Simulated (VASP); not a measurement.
VASP runs on LaC$_{2}$ (space group I4/mmm) share one base input (PBEsol GGA, plane waves, VASP's PBE PAW potentials (set 64)) and change the settings named in each case.

### INCAR
```
ALGO=Normal
EDIFF=1E-6
ENCUT=400
GGA=PS
ISIF=2
ISMEAR=-1
LASPH=.TRUE.
LCHARG=.FALSE.
LMAXMIX=6
LREAL=.FALSE.
LWAVE=.FALSE.
NELM=100
PREC=Accurate
SIGMA=0.1
SYSTEM=LaC2
```

**KPOINTS**
```
Automatic mesh
0
Gamma
14 14 14
0 0 0
```

**POSCAR**
```
LaC2
1
   -1.9771750000     1.9771750000     3.2882450000
    1.9771750000    -1.9771750000     3.2882450000
    1.9771750000     1.9771750000    -3.2882450000
La C
1 2
Direct
  0.0000000000   0.0000000000   0.0000000000
  0.4018600000   0.4018600000   0.0000000000
  0.5981400000   0.5981400000   0.0000000000
```

POTCAR, in this order: La C (PBE.64 set). Program: vasp_std.

```
change                                                                                                                          E(σ→0) (eV/atom)  pressure (GPa)  largest force (eV/Å)  −TS (eV)
------------------------------------------------------------------------------------------------------------------------------  ----------------  --------------  --------------------  --------
base run                                                                                                                                 -8.3378           -3.83                 0.412   -0.0336
GGA removed, POTCAR La C (LDA.64 set)                                                                                                    -8.6985           -6.37                 0.133   -0.0345
GGA_COMPAT = .FALSE., LNONCOLLINEAR = .TRUE., LSORBIT = .TRUE., MAGMOM = 0.0 0.0 0.0 0.0 0.0 0.0 0.0 0.0 0.0, program vasp_ncl           -8.4340           -3.85                 0.414   -0.0336
KPOINTS 2×2×2 Γ-centred mesh                                                                                                             -8.4446           -4.67                 0.166   -0.0353
```
 Energies of different potentials or functionals have different zeros.  At 400 eV the pressure can carry a Pulay error.

Left out are runs that ran out of time, are held back, or changed the cell or the kind of run, fixed moments of cells without a moment, rows past the twelfth, gaps on odd meshes, pressures of charged cells and columns that move by less than the noise.

The structure comes from a computed database's LaC2 entry; how it stands against other phases isn't given here. The cell was not relaxed at this level, forces remain on its atoms, its lattice was scaled by up to 2.5 %.
